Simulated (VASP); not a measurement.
# NiS2 in VASP: notebook

Runs on NiS2. Level: PBE+D3(BJ). Tasks: single point.

Everything below comes from runs of VASP 6.6.1. Logs are shortened: lines on timing, memory, paths and dates and some standing lists are left out, and cuts for length are marked.

## (1) The structure

The cell holds a slab with vacuum, 3 atoms: a = 3.487 Å, b = 3.487 Å, c = 32.000 Å, α = 90.00°, β = 90.00°, γ = 120.00°.

The cell was built by a generator and needn't be a form met in nature.

## (2) Single point, PBE+D3(BJ) (the lower layer alone in the bilayer's cell)

INCAR

```
SYSTEM = NiS2
ALGO = Fast ; DIPOL = 0.5 0.5 0.256
EDIFF = 1E-7 ; ENCUT = 520
GGA = PE ; IDIPOL = 3
ISIF = 2 ; ISMEAR = 0
IVDW = 12 ; LASPH = .TRUE.
LCHARG = .FALSE. ; LDIPOL = .TRUE.
LREAL = .FALSE. ; LWAVE = .FALSE.
NBANDS = 18 ; NELM = 100
PREC = Accurate ; SIGMA = 0.1
```

KPOINTS

```
k-points
0
G
  12 12 1
  0 0 0
```

POSCAR

```
NiS2
1.0
    3.4866830061      0.0000000000      0.0000000000
   -1.7433415030      3.0195560582      0.0000000000
    0.0000000000      0.0000000000     21.7936205568
Ni S
1 2
Direct
    0.0000000000      0.0000000000      0.2557356234
    0.3333333333      0.6666666667      0.3049888045
    0.3333333333      0.6666666667      0.2064824423
```

Potentials or basis: VASP PAW PBE potentials, release 64 (Ni, S).

Command:

```
$ cat potpaw_PBE.64/Ni/POTCAR potpaw_PBE.64/S/POTCAR > POTCAR
$ mpirun -np 1 vasp_std > vasp.out
```

OUTCAR:

```text
SYSTEM = NiS2
   EDIFF = 1E-7
   ENCUT = 520
   GGA = PE
   ISIF = 2
   ISMEAR = 0
   IVDW = 12
   LASPH = .TRUE.
   LREAL = .FALSE.
   NELM = 100
   PREC = Accurate
 IVDW          = 12

 ion  position               nearest neighbor table
   1  0.000  0.000  0.256-   2 2.28   3 2.28   2 2.28   3 2.28   2 2.28   3 2.28
   2  0.333  0.667  0.305-   3 2.15   1 2.28   1 2.28   1 2.28
   3  0.333  0.667  0.206-   2 2.15   1 2.28   1 2.28   1 2.28

  LATTYP: Found a hexagonal cell.
 ALAT       =     3.4866830061
 C/A-ratio  =     6.2505310975

  Lattice vectors:

 A1 = (   3.4866830061,   0.0000000000,   0.0000000000)
 A2 = (  -1.7433415030,   3.0195560582,   0.0000000000)
 A3 = (   0.0000000000,   0.0000000000,  21.7936205568)

Analysis of symmetry for initial positions (statically):
=====================================================================
 Subroutine PRICEL returns:
 Original cell was already a primitive cell.

 Routine SETGRP: Setting up the symmetry group for a
 hexagonal supercell.

 Subroutine GETGRP returns: Found 12 space group operations
 (whereof  6 operations were pure point group operations)
 out of a pool of 24 trial point group operations.

The static configuration has the point symmetry C_3v.
 The point group associated with its full space group is D_3h.

Analysis of symmetry for dynamics (positions and initial velocities):
=====================================================================
 Subroutine PRICEL returns:
 Original cell was already a primitive cell.

 Routine SETGRP: Setting up the symmetry group for a
 hexagonal supercell.

 Subroutine GETGRP returns: Found 12 space group operations
 (whereof  6 operations were pure point group operations)
 out of a pool of 24 trial point group operations.

The dynamic configuration has the point symmetry C_3v.
 The point group associated with its full space group is D_3h.

 Subroutine INISYM returns: Found 12 space group operations
 (whereof  6 operations are pure point group operations),
 and found     1 'primitive' translations

----------------------------------------------------------------------------------------

                                     Primitive cell

  volume of cell :     229.4484

  direct lattice vectors                    reciprocal lattice vectors
     3.486683006  0.000000000  0.000000000     0.286805539  0.165587255  0.000000000
    -1.743341503  3.019556058  0.000000000     0.000000000  0.331174511  0.000000000
     0.000000000  0.000000000 21.793620557     0.000000000  0.000000000  0.045884987

  length of vectors
     3.486683006  3.486683006 21.793620557     0.331174511  0.331174511  0.045884987

  position of ions in fractional coordinates (direct lattice)
     0.000000000  0.000000000  0.255735623
     0.333333333  0.666666667  0.304988804
     0.333333333  0.666666667  0.206482442

  ion indices of the primitive-cell ions
   primitive index   ion index
                 1           1
                 2           2
                 3           3

----------------------------------------------------------------------------------------

 KPOINTS: k-points

Automatic generation of k-mesh.
 Grid dimensions read from file:
 generate k-points for:   12   12    1

 Generating k-lattice:

  Cartesian coordinates                     Fractional coordinates (reciprocal lattice)
     0.023900462  0.013798938  0.000000000     0.083333333 -0.000000000  0.000000000
     0.000000000  0.027597876  0.000000000     0.000000000  0.083333333  0.000000000
     0.000000000  0.000000000  0.045884987     0.000000000  0.000000000  1.000000000

  Length of vectors
     0.027597876  0.027597876  0.045884987

  Shift w.r.t. Gamma in fractional coordinates (k-lattice)
     0.000000000  0.000000000  0.000000000

 Subroutine IBZKPT returns following result:
 ===========================================

 Found     19 irreducible k-points:

 Following reciprocal coordinates:
            Coordinates               Weight
  0.000000  0.000000  0.000000      1.000000
  0.083333  0.000000  0.000000      6.000000
  0.166667  0.000000  0.000000      6.000000
  0.250000 -0.000000  0.000000      6.000000
  0.333333  0.000000  0.000000      6.000000
  0.416667 -0.000000  0.000000      6.000000
[... 11 lines left out ...]
  0.333333  0.250000  0.000000     12.000000
  0.333333  0.333333  0.000000      2.000000
   k-points           NKPTS =     19   k-points in BZ     NKDIM =     19   number of bands    NBANDS=     18
   number of dos      NEDOS =    301   number of ions     NIONS =      3
   total plane-waves  NPLWV = 127008
   dimension x,y,z NGX =    28 NGY =   28 NGZ =  162
   dimension x,y,z NGXF=    56 NGYF=   56 NGZF=  324
   ions per type =               1   2
   NGX,Y,Z   is equivalent  to a cutoff of  13.35, 13.35, 12.36 a.u.
   NGXF,Y,Z  is equivalent  to a cutoff of  26.70, 26.70, 24.72 a.u.
 SYSTEM =  NiS2
   PREC   = accura    normal or accurate (medium, high low for compatibility)
   ISTART =      0    job   : 0-new  1-cont  2-samecut
   ICHARG =      2    charge: 1-file 2-atom 10-const
   ISPIN  =      1    spin polarized calculation?
   LNONCOLLINEAR =      F non collinear calculations
   LSORBIT =      F    spin-orbit coupling
   LASPH  =      T    aspherical Exc in radial PAW
   ENCUT  =  520.0 eV  38.22 Ry    6.18 a.u.   6.48  6.48 40.52*2*pi/ulx,y,z
   NELM   =    100;   NELMIN=  2; NELMDL= -5     # of ELM steps
   EDIFF  = 0.1E-06   stopping-criterion for ELM
   LREAL  =      F    real-space projection
   EDIFFG = 0.1E-05   stopping-criterion for IOM
   NSW    =      0    number of steps for IOM
   IBRION =     -1    ionic relax: 0-MD 1-quasi-New 2-CG
   NFREE  =      0    steps in history (QN), initial steepest desc. (CG)
   ISIF   =      2    stress and relaxation
   ISYM   =      2    0-nonsym 1-usesym 2-fastsym
   POTIM  = 0.5000    time-step for ionic-motion
   TEBEG  =    0.0;   TEEND  =   0.0 temperature during run
   PSTRESS=    0.0 pullay stress
   NELECT =      22.0000    total number of electrons
   NUPDOWN=      -1.0000    fix difference up-down
   EMIN   =  10.00;   EMAX   =-10.00  energy-range for DOS
   EFERMI =   0.00;   METHOD = LEGACY
   ISMEAR =     0;   SIGMA  =   0.10  broadening in eV -4-tet -1-fermi 0-gaus
   EFERMI_NEDOS =   21; number of points for ismear=-14 and -15
   IALGO  =     68    algorithm
   IMIX   =      4    mixing-type and parameters
     AMIX     =   0.40;   BMIX     =  1.00
     AMIX_MAG =   1.60;   BMIX_MAG =  1.00
  volume/ion in A,a.u.               =      76.48       516.13
  Fermi-wavevector in a.u.,A,eV,Ry     =   0.749297  1.415966  7.638939  0.561446
  Thomas-Fermi vector in A             =   1.845784
   LORBIT       =      0    0 simple, 1 ext, 2 COOP (PROOUT), +10 PAW based schemes
   GGA     = PE    functional components
   LHFCALC =     F    Hartree Fock is set to
   AEXX    =    0.0000 exact exchange contribution
   IVDW    =    12    specifies the selected vdW correction
   LEPSILON=     F    determine dielectric tensor
   LRPA    =     F    only Hartree local field effects (RPA)
 non-spin polarized calculation
 RMM-DIIS sequential band-by-band and
 Gauss-broadening in eV      SIGMA  =   0.10
  energy-cutoff  :      520.00
  volume of cell :      229.45
 maximum number of plane-waves:      6249
 NGX is ok and might be reduce to    28
   NGX = 13   NGY = 13   NGZ = 81

 dipolmoment           0.000000      0.000000     -0.000165 electrons x Angstroem

 number of electron      22.0000007 magnetization

 dipolmoment           0.000000      0.000000      0.000001 electrons x Angstroem

 Free energy of the ion-electron system (eV)
  ---------------------------------------------------
  ext. energy  EPLUGINS =         0.00000000
  ---------------------------------------------------
  free energy    TOTEN  =       -13.91093464 eV

  energy without entropy =      -13.90475887  energy(sigma->0) =      -13.90784676

 E-fermi :  -1.4767     XC(G=0):  -2.7966

 val. band max:       -1.5686824018   @ k =   0.0833   0.0000   0.0000
 cond. band min:      -1.4700939646   @ k =   0.3333   0.3333   0.0000
 fundamental gap:      0.0985884371
 Fermi energy:        -1.4767091143

 k-point     1 :       0.0000    0.0000    0.0000
  band No.  band energies     occupation
      1     -18.6126      2.00000
      2     -14.3970      2.00000
      3      -8.2211      2.00000
      4      -6.8093      2.00000
      5      -6.8093      2.00000
      6      -4.9515      2.00000
[... 10 lines left out ...]
     17       2.6125      0.00000
     18       3.4969      0.00000

 k-point     2 :       0.0833    0.0000    0.0000
  band No.  band energies     occupation
      1     -18.5613      2.00000
      2     -14.3543      2.00000
      3      -8.1834      2.00000
      4      -6.9598      2.00000
      5      -6.7854      2.00000
      6      -5.0073      2.00000
[... 10 lines left out ...]
     17       2.7215      0.00000
     18       3.6291      0.00000

 k-point     3 :       0.1667    0.0000    0.0000
  band No.  band energies     occupation
      1     -18.4164      2.00000
      2     -14.2335      2.00000
      3      -8.1090      2.00000
      4      -7.3247      2.00000
      5      -6.7175      2.00000
      6      -5.1788      2.00000
[... 10 lines left out ...]
     17       3.0422      0.00000
     18       4.0669      0.00000

 k-point     4 :       0.2500   -0.0000    0.0000
  band No.  band energies     occupation
      1     -18.2062      2.00000
      2     -14.0575      2.00000
      3      -8.2395      2.00000
      4      -7.5590      2.00000
      5      -6.6179      2.00000
      6      -5.4684      2.00000
[... 10 lines left out ...]
     17       3.5556      0.00000
     18       4.6728      0.00000

 k-point     5 :       0.3333    0.0000    0.0000
  band No.  band energies     occupation
      1     -17.9790      2.00000
      2     -13.8662      2.00000
      3      -8.6788      2.00000
      4      -7.4600      2.00000
      5      -6.5083      2.00000
      6      -5.8279      2.00000
[... 10 lines left out ...]
     17       4.2440      0.00000
     18       4.9992      0.00000

 k-point     6 :       0.4167   -0.0000    0.0000
  band No.  band energies     occupation
      1     -17.7997      2.00000
      2     -13.7145      2.00000
      3      -9.0539      2.00000
      4      -7.3271      2.00000
      5      -6.4200      2.00000
      6      -6.1324      2.00000
[... 10 lines left out ...]
     17       5.0377      0.00000
     18       5.1651      0.00000

 k-point     7 :       0.5000   -0.0000    0.0000
  band No.  band energies     occupation
      1     -17.7308      2.00000
      2     -13.6561      2.00000
      3      -9.1952      2.00000
      4      -7.2744      2.00000
      5      -6.3855      2.00000
      6      -6.2516      2.00000
[... 10 lines left out ...]
     17       5.4939      0.00000
     18       5.7011      0.00000

 k-point     8 :       0.0833    0.0833    0.0000
  band No.  band energies     occupation
      1     -18.4631      2.00000
      2     -14.2725      2.00000
      3      -8.1249      2.00000
      4      -7.2097      2.00000
      5      -6.7495      2.00000
      6      -5.1452      2.00000
[... 10 lines left out ...]
     17       2.9383      0.00000
     18       3.9305      0.00000
[... 124 lines left out ...]
     17       4.5527      0.00000
     18       5.4805      0.00000

 k-point    15 :       0.3333    0.1667    0.0000
  band No.  band energies     occupation
      1     -17.7378      2.00000
      2     -13.6587      2.00000
      3      -8.8561      2.00000
      4      -7.2885      2.00000
      5      -6.9284      2.00000
      6      -6.3462      2.00000
[... 10 lines left out ...]
     17       5.2877      0.00000
     18       5.7259      0.00000

 k-point    16 :       0.4167    0.1667    0.0000
  band No.  band energies     occupation
      1     -17.6782      2.00000
      2     -13.6072      2.00000
      3      -8.9399      2.00000
      4      -7.2790      2.00000
      5      -6.9440      2.00000
      6      -6.4451      2.00000
[... 10 lines left out ...]
     17       5.7748      0.00000
     18       5.9175      0.00000

 k-point    17 :       0.2500    0.2500    0.0000
  band No.  band energies     occupation
      1     -17.7401      2.00000
      2     -13.6596      2.00000
      3      -8.6965      2.00000
      4      -7.3007      2.00000
      5      -7.1472      2.00000
      6      -6.3687      2.00000
[... 10 lines left out ...]
     17       5.2758      0.00000
     18       5.7123      0.00000

 k-point    18 :       0.3333    0.2500    0.0000
  band No.  band energies     occupation
      1     -17.6476      2.00000
      2     -13.5786      2.00000
      3      -8.6639      2.00000
      4      -7.5593      2.00000
      5      -7.1258      2.00000
      6      -6.5313      2.00000
[... 10 lines left out ...]
     17       5.8843      0.00000
     18       6.3389      0.00000

 k-point    19 :       0.3333    0.3333    0.0000
  band No.  band energies     occupation
      1     -17.6143      2.00000
      2     -13.5487      2.00000
      3      -8.4299      2.00000
      4      -7.9217      2.00000
      5      -7.1129      2.00000
      6      -6.5966      2.00000
[... 10 lines left out ...]
     17       6.6110      0.00000
     18       6.8464      0.00000

------------------------ aborting loop because EDIFF is reached ----------------------------------------

 vacuum level on the upper side and lower side of the slab       (xc-potential included)        -0.014        -0.013

 Edisp (eV)   -0.66400

 E8    (eV) :    -0.2742

  FORCE on cell =-STRESS in cart. coord.  units (eV):
  Direction    XX          YY          ZZ          XY          YZ          ZX
  --------------------------------------------------------------------------------------
  -------------------------------------------------------------------------------------
  Total       0.02916     0.02916    -0.31753     0.00000     0.00000     0.00000
  in kB       0.20364     0.20364    -2.21720     0.00000     0.00000     0.00000
  external pressure =       -0.60 kB  Pullay stress =        0.00 kB

 VOLUME and BASIS-vectors are now :
 -----------------------------------------------------------------------------
  energy-cutoff  :      520.00
  volume of cell :      229.45
      direct lattice vectors                 reciprocal lattice vectors
     3.486683006  0.000000000  0.000000000     0.286805539  0.165587255  0.000000000
    -1.743341503  3.019556058  0.000000000     0.000000000  0.331174511  0.000000000
     0.000000000  0.000000000 21.793620557     0.000000000  0.000000000  0.045884987

 POSITION                                       TOTAL-FORCE (eV/Angst)
 -----------------------------------------------------------------------------------
      0.00000      0.00000      5.57341         0.000000     -0.000000      0.000000
     -0.00000      2.01304      6.64681        -0.000000      0.000000     -0.140597
     -0.00000      2.01304      4.50000        -0.000000      0.000000      0.140597
 -----------------------------------------------------------------------------------
    total drift:                                0.000001     -0.000001      0.000196

  FREE ENERGIE OF THE ION-ELECTRON SYSTEM (eV)
  ---------------------------------------------------
  free  energy   TOTEN  =       -14.5749306650 eV

  energy  without entropy=      -14.5687548951  energy(sigma->0) =      -14.57184278

 vacuum level on the upper side and lower side of the slab         2.324         2.324
```

Wall time 97 s (1 thread of Intel Xeon 6975P-C (Granite Rapids), shared host); peak memory 0.37 GiB.

What came out:

```
Free energy                : -14.5749 eV
Largest force              : 0.141 eV/Å
Band gap on the k mesh     : none (metal or under the smearing width)
Dispersion energy per atom : -0.221 eV
```

Forces in eV/Å, atoms in the order of the input:
```
Ni   0.000  0.000  0.000
S    0.000  0.000 -0.141
S    0.000  0.000  0.141
```

Levels at points of the mesh, in eV from the Fermi level:
```csv
k point,band 8,band 9,band 10,band 11,band 12,band 13,band 14,band 15
"(0.00, 0.00, 0.00)",-1.84,0.05,0.05,0.07,0.20,0.20,2.41,3.39
"(0.50, 0.00, 0.00)",-2.53,-2.05,-1.90,-1.63,0.65,1.84,3.75,4.80
```

Caveat: the run has no spin polarisation. Spin polarisation is off, so any magnetic state and its effect on volume and gap are missing.

## (3) Single point, PBE+D3(BJ)

INCAR

```
PREC = Accurate
ENCUT = 520
EDIFF = 1E-7
ISMEAR = 0
SIGMA = 0.1
LREAL = F
LASPH = T
NELM = 100
ALGO = Fast
ISIF = 2
LWAVE = F
LCHARG = F
LDIPOL = T
IDIPOL = 3
DIPOL = 0.5 0.5 0.500
GGA = PE
IVDW = 12
NBANDS = 18
```

KPOINTS

```
regular mesh
0
Gamma
  15 15 1
```

POSCAR

```
NiS2
1.0
    3.4866805295      0.0000000000      0.0000000000
   -1.7433402647      3.0195539134      0.0000000000
    0.0000000000      0.0000000000     32.0000000000
Ni S
1 2
Direct
    0.0000000000      0.0000000000      0.5000000000
    0.3333333333      0.6666666667      0.5335439671
    0.3333333333      0.6666666667      0.4664560329
```

Potentials or basis: VASP PAW PBE potentials, release 64 (Ni, S).

Command:

```
$ cat potpaw_PBE.64/Ni/POTCAR potpaw_PBE.64/S/POTCAR > POTCAR
$ mpirun -np 1 vasp_std > vasp.out
```

Wall time 10 min (1 thread of Intel Xeon Platinum 8488C (Sapphire Rapids), shared host); peak memory 0.54 GiB.

It converged, with:

| Item | Value |
| --- | --- |
| Free energy | -14.5739 eV |
| Largest force | 0.138 eV/Å |
| Band gap on the k mesh | none (metal or under the smearing width) |
| Dispersion energy per atom | -0.221 eV |

Forces on the atoms (eV/Å):
```
Ni   0.000  0.000  0.000
S    0.000  0.000 -0.138
S    0.000  0.000  0.138
```

Levels at points of the mesh, in eV from the Fermi level:
```csv
k point,band 8,band 9,band 10,band 11,band 12,band 13,band 14,band 15
"(0.00, 0.00, 0.00)",-1.84,0.05,0.05,0.06,0.19,0.19,2.40,3.40
```

Caveat: the run has no spin polarisation.
